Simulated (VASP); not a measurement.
Calculation: PBE GGA, VASP's PBE PAW potentials (set 64) (plane waves; VASP).

The input files of a VASP run:

INCAR:
```
ALGO  =  Normal
EDIFF  =  1E-6
ENCUT  =  400
GGA  =  PE
ISIF  =  2
ISMEAR  =  1
LASPH  =  T
LCHARG  =  F
LMAXMIX  =  6
LREAL  =  F
LWAVE  =  F
NELM  =  100
PREC  =  Accurate
SIGMA  =  0.1
SYSTEM  =  PtTe2
```

File POSCAR:
```
PtTe2
4.11060
  0.5000000000  -0.8660253978   0.0000000000
  0.5000000000   0.8660253978   0.0000000000
  0.0000000000   0.0000000000   1.2952853598
Te Pt
2 1
Cart
  0.5000000000   0.2886757099   0.3290024814
  0.5000000000  -0.2886757099   0.9662828784
  0.0000000000   0.0000000000   0.0000000000
```

File KPOINTS:
```
Automatic mesh
0
Gamma
  7 7 5
```

POTCAR, in this order: Te Pt (PBE.64 set). Program: vasp_std.

Output of the run:

### OSZICAR
```
       N       E                     dE             d eps       ncg     rms          rms(c)
DAV:   1     0.897904135195E+02    0.89790E+02   -0.79103E+03   984   0.990E+02
DAV:   2    -0.105191245048E+02   -0.10031E+03   -0.98249E+02  1269   0.192E+02
DAV:   3    -0.139037831403E+02   -0.33847E+01   -0.33725E+01  1128   0.385E+01
DAV:   4    -0.139511365779E+02   -0.47353E-01   -0.47348E-01  1379   0.486E+00
DAV:   5    -0.139514097860E+02   -0.27321E-03   -0.27321E-03  1170   0.304E-01    0.121E+01
DAV:   6    -0.137165267844E+02    0.23488E+00   -0.25798E+00   988   0.147E+01    0.850E+00
DAV:   7    -0.135889431804E+02    0.12758E+00   -0.63618E-01   974   0.806E+00    0.375E+00
DAV:   8    -0.135667953330E+02    0.22148E-01   -0.73110E-02  1058   0.220E+00    0.995E-01
DAV:   9    -0.135647994091E+02    0.19959E-02   -0.98470E-03  1037   0.929E-01    0.497E-01
DAV:  10    -0.135649889737E+02   -0.18956E-03   -0.14105E-03  1107   0.300E-01    0.962E-02
DAV:  11    -0.135649173537E+02    0.71620E-04   -0.28865E-04  1135   0.160E-01    0.285E-02
DAV:  12    -0.135649175040E+02   -0.15033E-06   -0.28922E-05  1058   0.379E-02    0.308E-02
DAV:  13    -0.135649188948E+02   -0.13908E-05   -0.29326E-06  1106   0.134E-02    0.819E-03
DAV:  14    -0.135649178385E+02    0.10563E-05   -0.36914E-06   888   0.187E-02    0.399E-03
DAV:  15    -0.135649179871E+02   -0.14863E-06   -0.34114E-07   487   0.404E-03
   1 F= -.13564918E+02 E0= -.13564356E+02  d E =-.168548E-02
```

**OUTCAR**
```
------------------------ aborting loop because EDIFF is reached ----------------------------------------
  FORCE on cell =-STRESS in cart. coord.  units (eV):
  Direction    XX          YY          ZZ          XY          YZ          ZX
  --------------------------------------------------------------------------------------
  Total       -0.4642612     -0.4642612      0.1324326      0.0000000      0.0000000      0.0000000
  in kB       -9.5468752     -9.5468750      2.7232893      0.0000000      0.0000000      0.0000000
  external PRESSURE =      -5.4568203 kB  Pullay stress =       0.0000000 kB
  volume of cell :       77.91
      direct lattice vectors                 reciprocal lattice vectors
     2.055300000 -3.559884000  0.000000000     0.243273488 -0.140454015  0.000000000
     2.055300000  3.559884000  0.000000000     0.243273488  0.140454015  0.000000000
     0.000000000  0.000000000  5.324400000     0.000000000  0.000000000  0.187814589
  FREE ENERGIE OF THE ION-ELECTRON SYSTEM (eV)
  ---------------------------------------------------
  free  energy   TOTEN  =       -13.5649179871 eV

  energy  without entropy=      -13.5632325066  energy(sigma->0) =      -13.56435616
```
(Selected blocks of OUTCAR.)

The compound is PtTe2 in the 1T layered structure. The cell was not relaxed at this level.
